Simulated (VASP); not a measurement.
Calculation: LDA (Ceperley-Alder, Perdew-Zunger) with spin-orbit coupling, VASP's LDA PAW potentials (set 64) (plane waves; VASP 6.6.1).

VASP input:

File POSCAR:
```
MnAs
1.0
  3.8100630000   0.0000000000   0.0000000000
 -1.9050310000   3.2996110000   0.0000000000
  0.0000000000   0.0000000000   5.8116910000
Mn As
2 2
direct
  0.0000000000   0.0000000000   0.0000000000
  0.0000000000   0.0000000000   0.5000000000
  0.6666670000   0.3333330000   0.7500000000
  0.3333330000   0.6666670000   0.2500000000
```

**INCAR**
```
ISIF = 2   ! forces and stress, cell fixed
ALGO = Normal   ! blocked Davidson
LASPH = .TRUE.   ! aspherical one-centre terms
PREC = Accurate
EDIFF = 1E-6
GGA_COMPAT = .FALSE.
SYSTEM = MnAs
LNONCOLLINEAR = .TRUE.
LREAL = .FALSE.
LSORBIT = .TRUE.
LMAXMIX = 4   ! l cut-off of mixed one-centre charges
NELM = 100   ! most electronic steps
ENCUT = 300   ! plane-wave cut-off (eV)
SIGMA = 0.136   ! width (eV)
LCHARG = .FALSE.
LORBIT = 11
LWAVE = .FALSE.
ISMEAR = -1
```

KPOINTS:
```
Regular mesh
0
G
  8 8 5
```

POTCAR, in this order: Mn_pv As (LDA.64 set). Program: vasp_ncl. The INCAR's MAGMOM line is left out here: it starts the run ferromagnetic, with 4 μB on each Mn along z and none on As.

Question: What will the output report for the number of irreducible k-points (NKPTS), largest plane-wave count, number of space-group operations, FFT grid (NGX, NGY, NGZ)?

Answer: 
number of irreducible k-points (NKPTS): 36
largest plane-wave count: 1762
number of space-group operations: 12
FFT grid (NGX, NGY, NGZ): 24 × 24 × 36

The structure comes from a computed database's MnAs entry; how it stands against other phases isn't given here. The cell was not relaxed at this level. The run is one of a series of settings (GGA_COMPAT = .FALSE., ISPIN removed, LNONCOLLINEAR = .TRUE., LSORBIT = .TRUE., another spin-polarised start, program vasp_ncl against the base run), some of them coarse on purpose.
